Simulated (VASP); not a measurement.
CdSe (zinc blende): the mBJ gap over mesh and path against the volume, with the cell scaled uniformly; PBEsol's own equilibrium is at 28.086 Å³/atom. VASP (PAW), 400 eV cut-off, 8×8×8 Γ-centred mesh, Gaussian smearing of 0.050 eV, potentials Cd Se. mBJ is a potential without an energy functional, so only the levels count. Fit the value as a straight line in ln V.

| V (Å³/atom) | mBJ gap over mesh and path (eV) |
|---|---|
| 24.715 | 2.184 |
| 25.558 | 2.126 |
| 26.401 | 2.068 |
| 27.243 | 2.010 |
| 28.086 | 1.950 |
| 28.928 | 1.892 |

Question: Fit the rows as the text says and predict the value at 29.771.

Answer: The slope against ln V is -1.86 eV, the volume deformation potential of this gap. The line misses the rows by up to 0.004 and gives 1.842 at 29.771. The run gave 1.834, -0.008 from the line.

Left out are failed runs and those whose mesh is unfit for this quantity.

The compound is CdSe in the zinc blende structure, whereas wurtzite is the usual form.
